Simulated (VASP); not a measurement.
Consider the following.

```xyz
10
Lattice="7.4534 -2.0310 -0.1039 7.4534 2.0310 -0.1039 -0.8974 0.0000 10.0971" Properties=species:S:1:pos:R:3 pbc="T T T"
Te     0.3494     0.0000     2.8891
Te    13.6600     0.0000     7.0003
Te    11.3610     0.0000     3.2439
Te     2.6484     0.0000     6.6455
Te     5.4962     0.0000     0.2368
Te     8.5131     0.0000     9.6526
As     8.9129     0.0000     4.3159
As     5.0964     0.0000     5.5735
As     2.9366     0.0000     1.3880
As    11.0727     0.0000     8.5014
```

All values below come from PBE GGA, VASP's PBE PAW potentials (set 64) (plane waves; VASP). Run with 400 eV cut-off, 5×5×2 Γ-centred mesh, Gaussian smearing of 0.050 eV, potentials Te As.

Without a dispersion term in the relaxation, distances and binding between the weakly bound layers, chains or molecules are unreliable, and so is what depends on them.

**Question.** Estimate the energy per atom (σ→0).

**Answer.** 
```json
{
  "energy per atom (σ→0)": "-3.769 eV/atom"
}
```

The absolute energy has meaning only against runs of the same code, potentials and settings.

The structure comes from a computed database's Te3As2 entry (C2/m); how it stands against other phases isn't given here. It was relaxed first.
